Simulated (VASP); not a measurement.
OSZICAR of a VASP run on V (bcc):

**OSZICAR**
```
       N       E                     dE             d eps       ncg     rms          rms(c)
DAV:   1     0.588309088186E+02    0.58831E+02   -0.64148E+03   168   0.114E+03
DAV:   2    -0.965165651306E+01   -0.68483E+02   -0.67014E+02   170   0.310E+02
DAV:   3    -0.105576022599E+02   -0.90595E+00   -0.89332E+00   162   0.410E+01
DAV:   4    -0.105624196460E+02   -0.48174E-02   -0.48173E-02   162   0.331E+00
DAV:   5    -0.105624745564E+02   -0.54910E-04   -0.54911E-04   164   0.336E-01    0.171E+01
DAV:   6    -0.909547218199E+01    0.14670E+01   -0.72008E+00   160   0.364E+01    0.139E+00
DAV:   7    -0.907003131497E+01    0.25441E-01   -0.29649E-02   164   0.190E+00    0.768E-01
DAV:   8    -0.905849991827E+01    0.11531E-01   -0.85337E-03   160   0.140E+00    0.765E-02
DAV:   9    -0.905854070525E+01   -0.40787E-04   -0.82636E-05   164   0.148E-01    0.358E-02
DAV:  10    -0.905855005322E+01   -0.93480E-05   -0.73235E-06   156   0.339E-02    0.599E-03
DAV:  11    -0.905854979993E+01    0.25329E-06   -0.44982E-07    82   0.115E-02
   1 F= -.90585498E+01 E0= -.90566127E+01  d E =-.581126E-02
```

Q: Which electronic solver shows in the log?

A: It is blocked Davidson (ALGO = Normal, or the opening steps of other solvers). The INCAR had ALGO = Normal.

Q: How was spin treated?

A: Without spin polarisation: there is no mag entry.

Q: Can the final energy be trusted as converged?

A: Self-consistency was reached. It stopped with EDIFF = 1E-6, NELM = 100 (PBE GGA, plane waves, VASP's PBE PAW potentials (set 64)).

The compound is V in the bcc structure. The cell was not relaxed at this level, and it is slightly strained from cubic to body-centred orthorhombic. The k-mesh is coarse (spacing up to 0.97 per Å, 2π included), so the numbers may not be converged in it. The run is one of a series of settings (KPOINTS 3×3×3 Γ-centred mesh against the base run), some of them coarse on purpose. The run is not spin-polarised, so no magnetic state was tried.
